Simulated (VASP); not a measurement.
Data:

```
TaC
1.0
    3.16682     0.00000     0.00000
    0.00000     3.16682     0.00000
    0.00000     0.00000    28.49808
Ta C
6 6
Direct
  0.00000   0.50000   0.30861
  0.50000   0.00000   0.38376
  0.00000   0.50000   0.45958
  0.50000   0.00000   0.54042
  0.00000   0.50000   0.61624
  0.50000   0.00000   0.69139
  0.00000   0.50000   0.38160
  0.50000   0.00000   0.30158
  0.00000   0.50000   0.53844
  0.50000   0.00000   0.46156
  0.00000   0.50000   0.69842
  0.50000   0.00000   0.61840
```

The numbers are results of PBE GGA, VASP's PBE PAW potentials (set 64) (plane waves; VASP 6.6.1), not measurements. Settings: PREC = Normal, 450 eV cut-off, 9×9×1 Γ-centred mesh, first-order Methfessel-Paxton smearing of 0.10 eV, potentials Ta_pv C.

Unless said otherwise, spin-orbit coupling is left out, though it shifts the bands of the heavy elements here.

Q: What does the run give for the energy per atom (σ→0), band gap (on the k-mesh) with the smallest direct gap where there is one?

A: 
```yaml
band gap (on the k-mesh): none (metal, semimetal or under 0.01 eV)
energy per atom (σ→0): -10.949 eV/atom
```

The cell is a thin slab with vacuum, built from TaC (rock salt): (100) face.
